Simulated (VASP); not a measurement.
Calculation: PBE GGA, VASP's PBE PAW potentials (set 64) (plane waves; VASP 6.6.1).

A VASP calculation is set up with these files.

### POSCAR
```
W(100) slab
1
    3.1871801192     0.0000000000     0.0000000000
    0.0000000000     3.1871801192     0.0000000000
    0.0000000000     0.0000000000    24.6905599106
W
6
Direct
  0.5000000000   0.0000000000   0.3453354691
  0.0000000000   0.5000000000   0.4020797402
  0.5000000000   0.0000000000   0.4686225111
  0.0000000000   0.5000000000   0.5313774889
  0.5000000000   0.0000000000   0.5979202598
  0.0000000000   0.5000000000   0.6546645309
```

**KPOINTS**
```
kpoints
0
Gamma
  9 9 1
0 0 0
```

INCAR:
```
! general
SYSTEM =W(100) slab
PREC   =Normal
ENCUT  =400
LREAL  =.False.
LASPH  =.True.

! electronic loop
EDIFF  =1E-6
NELM   =100
NELMIN =4
ALGO   =Normal
LMAXMIX=6

! smearing
ISMEAR =1
SIGMA  =0.1

! functional
GGA    =PE

! output
LWAVE  =.False.
LCHARG =.False.
LORBIT =11
LVHAR  =.True.

! other
LDIPOL =.True.
IDIPOL =3
DIPOL  =0.5 0.5 0.5
```

POTCAR, in this order: W_sv (PBE.64 set). Program: vasp_std. Read from the step before: WAVECAR.

Output

**OSZICAR**
```
       N       E                     dE             d eps       ncg     rms          rms(c)
DAV:   1    -0.726509362214E+02   -0.72651E+02   -0.33650E-05  1564   0.439E-02    0.119E-02
DAV:   2    -0.726509672989E+02   -0.31077E-04   -0.27732E-04  1928   0.136E-01    0.287E-02
DAV:   3    -0.726509293885E+02    0.37910E-04   -0.14160E-04  1690   0.971E-02    0.248E-03
DAV:   4    -0.726509296477E+02   -0.25918E-06   -0.32840E-06  1396   0.902E-03
   1 F= -.72650930E+02 E0= -.72650326E+02  d E =-.181082E-02
```

OUTCAR:
```
------------------------ aborting loop because EDIFF is reached ----------------------------------------
  FORCE on cell =-STRESS in cart. coord.  units (eV):
  Direction    XX          YY          ZZ          XY          YZ          ZX
  --------------------------------------------------------------------------------------
  Total       -3.5330911     -3.5330911     -0.0712592      0.0000000      0.0000000      0.0000000
  in kB      -22.5694648    -22.5694648     -0.4552053      0.0000000      0.0000000      0.0000000
  external PRESSURE =     -15.1980449 kB  Pullay stress =       0.0000000 kB
  volume of cell :      250.81
      direct lattice vectors                 reciprocal lattice vectors
     3.187180119  0.000000000  0.000000000     0.313756977  0.000000000  0.000000000
     0.000000000  3.187180119  0.000000000     0.000000000  0.313756977  0.000000000
     0.000000000  0.000000000 24.690559911     0.000000000  0.000000000  0.040501309
 POSITION                                       TOTAL-FORCE (eV/Angst)
 -----------------------------------------------------------------------------------
      1.59359      0.00000      8.52653         0.000000      0.000000     -0.004107
      0.00000      1.59359      9.92757        -0.000000     -0.000000      0.004190
      1.59359      0.00000     11.57055         0.000000      0.000000      0.000527
      0.00000      1.59359     13.12001        -0.000000      0.000000     -0.000527
      1.59359      0.00000     14.76299        -0.000000      0.000000     -0.004190
      0.00000      1.59359     16.16403        -0.000000      0.000000      0.004107
 -----------------------------------------------------------------------------------
    total drift:                                0.000000      0.000000      0.000000
  FREE ENERGIE OF THE ION-ELECTRON SYSTEM (eV)
  ---------------------------------------------------
  free  energy   TOTEN  =       -72.6509296477 eV

  energy  without entropy=      -72.6491188246  energy(sigma->0) =      -72.65032604

 total charge

# of ion       s       p       d       tot
------------------------------------------
    1        2.412   6.164   3.412  11.987
    2        2.419   6.320   3.389  12.128
    3        2.397   6.322   3.340  12.058
    4        2.397   6.322   3.340  12.058
    5        2.419   6.320   3.389  12.128
    6        2.412   6.164   3.412  11.987
--------------------------------------------------
tot         14.454  37.611  20.281  72.347
```
(Selected blocks of OUTCAR.)

The cell is a thin slab with vacuum, built from W (bcc): (100) face.
